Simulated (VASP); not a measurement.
Level of theory: PBE GGA, VASP's PBE PAW potentials (set 64) (plane waves; VASP 6.6.1).

The input files of a VASP run:

### POSCAR
```
NaBr
1
    0.0000000000     3.0090669175     3.0090669175
    3.0090669175     0.0000000000     3.0090669175
    3.0090669175     3.0090669175     0.0000000000
Na Br
1 1
Direct
  0.0000000000   0.0000000000   0.0000000000
  0.5000000000   0.5000000000   0.5000000000
```

KPOINTS:
```
Automatic mesh
0
Gamma
8 8 8
0 0 0
```

INCAR:
```
ISMEAR  =  0
GGA  =  PE
LCHARG  =  .FALSE.
ALGO  =  Normal
EDIFF  =  1E-7
LWAVE  =  .FALSE.
SIGMA  =  0.05
LMAXMIX  =  4
SYSTEM  =  NaBr
ISIF  =  2   # forces and stress, cell fixed
LASPH  =  .TRUE.
NELM  =  100   # most electronic steps
ENCUT  =  480   # plane-wave cut-off (eV)
LREAL  =  .FALSE.
PREC  =  Accurate
```

POTCAR, in this order: Na_pv Br (PBE.64 set). Program: vasp_std.

What does the run give for the energy per atom (σ→0), band gap (on the k-mesh)?

```yaml
energy per atom (σ→0): -3.060 eV/atom
band gap (on the k-mesh): 4.09 eV
```

OSZICAR:
```
...
DAV:   7    -0.611591525642E+01    0.11530E-01   -0.89125E-02   728   0.189E+00    0.563E-01
DAV:   8    -0.611987907735E+01   -0.39638E-02   -0.66042E-03   668   0.819E-01    0.109E-01
DAV:   9    -0.611985926945E+01    0.19808E-04   -0.10694E-04   767   0.109E-01    0.585E-02
DAV:  10    -0.611992143582E+01   -0.62166E-04   -0.11457E-04   668   0.102E-01    0.129E-02
DAV:  11    -0.611992119155E+01    0.24427E-06   -0.75984E-06   710   0.307E-02    0.162E-03
DAV:  12    -0.611992157709E+01   -0.38554E-06   -0.48842E-07   710   0.748E-03    0.642E-04
DAV:  13    -0.611992163835E+01   -0.61259E-07   -0.97862E-08   674   0.246E-03
   1 F= -.61199216E+01 E0= -.61199216E+01  d E =-.612361E-12
```

The compound is NaBr in the rock salt structure. It was relaxed first.
